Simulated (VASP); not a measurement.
# BIr (Fm-3m) in VASP: further runs, part 2 of 2

VASP 6.6.1. Earlier steps stand in the parts before.

**3. Single point, PBE**

This run uses another cell than the first one, of 10.97 Å³/atom.

INCAR reads:

```
SYSTEM = BIr
ALGO = Normal
EDIFF = 1E-6
ENCUT = 500
GGA = PE
GGA_COMPAT = .False.
ISIF = 2
ISMEAR = 0
LASPH = .True.
LCHARG = .False.
LREAL = .False.
LWAVE = .False.
NBANDS = 13
NELM = 120
PREC = Accurate
SIGMA = 0.1
```

KPOINTS reads:

```
k-points
0
Gamma
  8 8 8
  0 0 0
```

POSCAR reads:

```
BIr
1.0
    0.0000000000      2.2219436829      2.2219436829
    2.2219436829      0.0000000000      2.2219436829
    2.2219436829      2.2219436829      0.0000000000
B Ir
1 1
Direct
    0.5000000000      0.5000000000      0.5000000000
    0.0000000000      0.0000000000      0.0000000000
```

Potentials or basis: VASP PAW PBE potentials, release 64 (B, Ir).

Launch:

```console
$ cat potpaw_PBE.64/B/POTCAR potpaw_PBE.64/Ir/POTCAR > POTCAR
$ mpirun -np 1 vasp_std > vasp.out
```

OUTCAR:

```text
SYSTEM = BIr
   EDIFF = 1E-6
   ENCUT = 500
   GGA = PE
   ISIF = 2
   ISMEAR = 0
   LASPH = .True.
   LREAL = .False.
   NELM = 120
   PREC = Accurate

 ion  position               nearest neighbor table
   1  0.500  0.500  0.500-   2 2.22   2 2.22   2 2.22   2 2.22   2 2.22   2 2.22
   2  0.000  0.000  0.000-   1 2.22   1 2.22   1 2.22   1 2.22   1 2.22   1 2.22

  LATTYP: Found a face centered cubic cell.
 ALAT       =     4.4438873658

  Lattice vectors:

 A1 = (   0.0000000000,   2.2219436829,   2.2219436829)
 A2 = (   2.2219436829,   0.0000000000,   2.2219436829)
 A3 = (   2.2219436829,   2.2219436829,   0.0000000000)

Analysis of symmetry for initial positions (statically):
=====================================================================
 Subroutine PRICEL returns:
 Original cell was already a primitive cell.

 Routine SETGRP: Setting up the symmetry group for a
 face centered cubic supercell.

 Subroutine GETGRP returns: Found 48 space group operations
 (whereof 48 operations were pure point group operations)
 out of a pool of 48 trial point group operations.

The static configuration has the point symmetry O_h .

Analysis of symmetry for dynamics (positions and initial velocities):
=====================================================================
 Subroutine PRICEL returns:
 Original cell was already a primitive cell.

 Routine SETGRP: Setting up the symmetry group for a
 face centered cubic supercell.

 Subroutine GETGRP returns: Found 48 space group operations
 (whereof 48 operations were pure point group operations)
 out of a pool of 48 trial point group operations.

The dynamic configuration has the point symmetry O_h .

 Subroutine INISYM returns: Found 48 space group operations
 (whereof 48 operations are pure point group operations),
 and found     1 'primitive' translations

----------------------------------------------------------------------------------------

                                     Primitive cell

  volume of cell :      21.9396

[... 118 lines left out ...]
   LRPA    =     F    only Hartree local field effects (RPA)
 non-spin polarized calculation
 Gauss-broadening in eV      SIGMA  =   0.10
  energy-cutoff  :      500.00
  volume of cell :       21.94
 maximum number of plane-waves:       568
   NGX = 11   NGY = 11   NGZ = 11

 number of electron      11.9999999 magnetization

 Free energy of the ion-electron system (eV)
  ---------------------------------------------------
  ext. energy  EPLUGINS =         0.00000000
  ---------------------------------------------------
  free energy    TOTEN  =       -14.98756648 eV

  energy without entropy =      -14.98494773  energy(sigma->0) =      -14.98625710

 E-fermi :   8.9892     XC(G=0): -13.1165

 val. band max:        8.9437059211   @ k =  -0.3750   0.5000   0.1250
 cond. band min:       9.0478781395   @ k =  -0.3750   0.5000   0.1250
 fundamental gap:      0.1041722185
 Fermi energy:         8.9892226304

 k-point     1 :       0.0000    0.0000    0.0000
  band No.  band energies     occupation
      1      -4.0413      2.00000
      2       5.3053      2.00000
      3       5.3053      2.00000
      4       5.3053      2.00000
      5       6.2220      2.00000
      6       6.2220      2.00000
      7      11.2435      0.00000
      8      11.2435      0.00000
      9      11.2435      0.00000
     10      20.7080      0.00000
     11      21.3138      0.00000
     12      29.5661      0.00000
     13      29.5661      0.00000
[... 354 lines left out ...]
  band No.  band energies     occupation
      1       0.6640      2.00000
      2       1.4292      2.00000
      3       3.6132      2.00000
      4       3.8046      2.00000
      5       7.6817      2.00000
      6       8.2493      2.00000
      7       9.2067      0.00210
      8      14.4291      0.00000
      9      14.8589      0.00000
     10      19.1569      0.00000
     11      21.2635      0.00000
     12      23.5379      0.00000
     13      23.9301      0.00000

 [... further k-points ...]

------------------------ aborting loop because EDIFF is reached ----------------------------------------

  FORCE on cell =-STRESS in cart. coord.  units (eV):
  Direction    XX          YY          ZZ          XY          YZ          ZX
  --------------------------------------------------------------------------------------
  -------------------------------------------------------------------------------------
  Total        0.1380952      0.1380952      0.1380952      0.0000000      0.0000000     -0.0000000
  in kB       10.0846279     10.0846279     10.0846279      0.0000000      0.0000000     -0.0000000
  external PRESSURE =      10.0846279 kB  Pullay stress =       0.0000000 kB

 VOLUME and BASIS-vectors are now :
 -----------------------------------------------------------------------------
  energy-cutoff  :      500.00
  volume of cell :       21.94
      direct lattice vectors                 reciprocal lattice vectors
     0.000000000  2.221943683  2.221943683    -0.225028206  0.225028206  0.225028206
     2.221943683  0.000000000  2.221943683     0.225028206 -0.225028206  0.225028206
     2.221943683  2.221943683  0.000000000     0.225028206  0.225028206 -0.225028206

 POSITION                                       TOTAL-FORCE (eV/Angst)
 -----------------------------------------------------------------------------------
      2.22194      2.22194      2.22194         0.000000      0.000000      0.000000
      0.00000      0.00000      0.00000         0.000000      0.000000     -0.000000
 -----------------------------------------------------------------------------------
    total drift:                                0.000000     -0.000000     -0.000000

  FREE ENERGIE OF THE ION-ELECTRON SYSTEM (eV)
  ---------------------------------------------------
  free  energy   TOTEN  =       -14.9875664795 eV

  energy  without entropy=      -14.9849477280  energy(sigma->0) =      -14.98625710
```

OSZICAR:

```text
N       E                     dE             d eps       ncg     rms          rms(c)
DAV:   1     0.607911157870E+02    0.60791E+02   -0.55678E+03   754   0.848E+02
DAV:   2    -0.139971628546E+02   -0.74788E+02   -0.68408E+02   809   0.210E+02
DAV:   3    -0.163577452860E+02   -0.23606E+01   -0.23385E+01   924   0.401E+01
DAV:   4    -0.163784088152E+02   -0.20664E-01   -0.20660E-01   839   0.366E+00
DAV:   5    -0.163787904349E+02   -0.38162E-03   -0.38162E-03   934   0.519E-01    0.210E+01
DAV:   6    -0.151112530938E+02    0.12675E+01   -0.98797E+00   913   0.256E+01    0.598E+00
DAV:   7    -0.150037617474E+02    0.10749E+00   -0.69213E-01   890   0.825E+00    0.455E+00
DAV:   8    -0.149878123166E+02    0.15949E-01   -0.16828E-02   884   0.955E-01    0.731E-01
DAV:   9    -0.149875499069E+02    0.26241E-03   -0.56134E-04   887   0.178E-01    0.406E-02
DAV:  10    -0.149875683193E+02   -0.18412E-04   -0.34706E-05   928   0.563E-02    0.832E-03
DAV:  11    -0.149875664527E+02    0.18666E-05   -0.73268E-06   874   0.253E-02    0.914E-04
DAV:  12    -0.149875664795E+02   -0.26754E-07   -0.11796E-07   412   0.267E-03
   1 F= -.14987566E+02 E0= -.14986257E+02  d E =-.261875E-02
```

Run time: 15 s. Hardware: 1 thread of Intel Xeon 8259CL, shared host; peak memory 0.14 GiB.

What came out:

```
Free energy            : -14.9876 eV
Pressure               : 1.0 GPa
Band gap on the k mesh : zero (bands 6 and 7 overlap by 0.67 eV)
```

Caveat: spin-orbit coupling is left out, which moves the levels of the heavy elements.

**4. Single point, PBE, collinear spin**

This run uses another cell than the first one, of 10.97 Å³/atom.

INCAR reads:

```
PREC = Accurate
ENCUT = 500
EDIFF = 1E-6
ISMEAR = 0
SIGMA = 0.1
LREAL = F
LASPH = T
NELM = 200
ALGO = Normal
ISIF = 2
LWAVE = F
LCHARG = F
ISPIN = 2
MAGMOM = 0 1
LORBIT = 11
LMAXMIX = 4
GGA = PE
NBANDS = 17
GGA_COMPAT = F
```

KPOINTS reads:

```
regular mesh
0
Gamma
  6 6 6
```

POSCAR is that of step 3.

Launch:

```console
$ cat potpaw_PBE.64/B/POTCAR potpaw_PBE.64/Ir/POTCAR > POTCAR
$ mpirun -np 1 vasp_std > vasp.out
```

It took 28 s on 1 thread of Intel Xeon 8259CL, shared host; peak memory 0.15 GiB.

It converged, with:

```
Free energy                                           : -14.9511 eV
Pressure                                              : 1.6 GPa
Band gap on the k mesh                                : zero (filled and empty bands overlap)
Net moment                                            : 0.00 μB per cell
Valence electrons inside the program's atomic spheres : B 1.79; Ir 8.50
```

Levels at points of the mesh, in eV from the Fermi level:
Spin up:
```
           k point  band 4  band 5  band 6  band 7  band 8  band 9
(0.00, 0.00, 0.00)   -3.76   -2.84   -2.84    2.18    2.18    2.18
(0.50, 0.00, 0.00)   -5.88   -1.28   -1.28    0.51    7.42    8.78
(0.50, 0.50, 0.00)   -1.69   -0.59   -0.59   -0.35   -0.35    2.68
```
Spin down:
```
           k point  band 2  band 3  band 4  band 5  band 6  band 7  band 8  band 9  band 10  band 11
(0.00, 0.00, 0.00)   -3.76   -3.76   -3.76   -2.84   -2.84    2.18    2.18    2.18    11.63    12.24
(0.50, 0.00, 0.00)   -7.40   -5.88   -5.88   -1.28   -1.28    0.51    7.42    8.78     8.78    11.57
(0.50, 0.50, 0.00)   -5.80   -4.64   -1.69   -0.59   -0.59   -0.35   -0.35    2.68     8.36    15.48
```

Caveat: the k points lie up to 0.41 Å⁻¹ apart; spin-orbit coupling is left out, which moves the levels of the heavy elements.

**5. Relaxation of cell and atoms, PBE**

INCAR reads:

```
  PREC = Accurate
  ENCUT = 500
  EDIFF = 1E-7
  ISMEAR = 0
  SIGMA = 0.1
  LREAL = F
  LASPH = T
  NELM = 120
  ALGO = Normal
  ISIF = 3
  LWAVE = F
  LCHARG = F
  GGA = PE
  IBRION = 2
  NSW = 90
  EDIFFG = -0.04
  GGA_COMPAT = F
  NELMIN = 4
```

KPOINTS reads:

```
regular mesh
0
Gamma
  8 8 8
```

POSCAR reads:

```
BIr
1.0
    0.0000000000      2.0706715300      2.0706715300
    2.0706715300      0.0000000000      2.0706715300
    2.0706715300      2.0706715300      0.0000000000
B Ir
1 1
Direct
    0.5000000000      0.5000000000      0.5000000000
    0.0000000000      0.0000000000      0.0000000000
```

Launch:

```console
$ cat potpaw_PBE.64/B/POTCAR potpaw_PBE.64/Ir/POTCAR > POTCAR
$ mpirun -np 1 vasp_std > vasp.out
```

Wall time 50 s (1 thread of Intel Xeon 8259CL, shared host); peak memory 0.15 GiB.

It converged, with:

- Free energy: -14.9853 eV
- Relaxed volume: 11.01 Å³/atom
- Relaxed cell: a = 3.146 Å, b = 3.146 Å, c = 3.146 Å, α = 60.00°, β = 60.00°, γ = 60.00°
- Space group after relaxing (to 0.1 Å): Fm-3m (No. 225)
- Pressure after relaxing: 0.1 GPa
- Band gap on the k mesh: zero (bands 6 and 7 overlap by 0.67 eV)

Final structure:
```
B Ir
1.0
     0.00000    2.22454    2.22454
     2.22454    0.00000    2.22454
     2.22454    2.22454    0.00000
B Ir
1 1
Direct
  0.50000 0.50000 0.50000
  0.00000 0.00000 0.00000
```

Levels at points of the mesh, in eV from the Fermi level:
```
           k point  band 3  band 4  band 5  band 6  band 7  band 8  band 9  band 10
(0.00, 0.00, 0.00)   -3.67   -3.67   -2.76   -2.76    2.26    2.26    2.26    12.27
(0.50, 0.00, 0.00)   -5.78   -5.78   -1.20   -1.20    0.58    7.50    8.83     8.83
(0.50, 0.50, 0.00)   -4.54   -1.61   -0.51   -0.51   -0.27   -0.27    2.74     8.39
```

Caveat: the volume moved by over 15 % at a fixed basis, so the end points are rough; spin-orbit coupling is left out, which moves the levels of the heavy elements.

**6. The runs side by side**

```tsv
task	spin	cell	k mesh	gap on the mesh (eV)	pressure (GPa)
single point	off	a = 2.928 Å, angles 60.0°, 2 atoms	8 × 8 × 8	none	100.5
single point	off	a = 3.142 Å, angles 60.0°, 2 atoms	8 × 8 × 8	none	1.0
single point	collinear	a = 3.142 Å, angles 60.0°, 2 atoms	6 × 6 × 6	none	1.6
relaxation of cell and atoms	off	relaxed from a = 2.928 Å, angles 60.0°, 2 atoms	8 × 8 × 8	none	0.1
```

Alike in all rows: level PBE; potentials or basis VASP PAW PBE potentials, release 64 (B, Ir); cutoff (eV) 500; smearing gaussian 0.1 eV.

Caveats: some runs use coarse meshes; spin-orbit coupling is left out, which moves the levels of the heavy elements; the cell stands under pressure (at least some runs); the volume moved by over 15 % at a fixed basis, so the end points are rough (at least some runs).

Absolute energies hang on the potentials; compare differences alone.
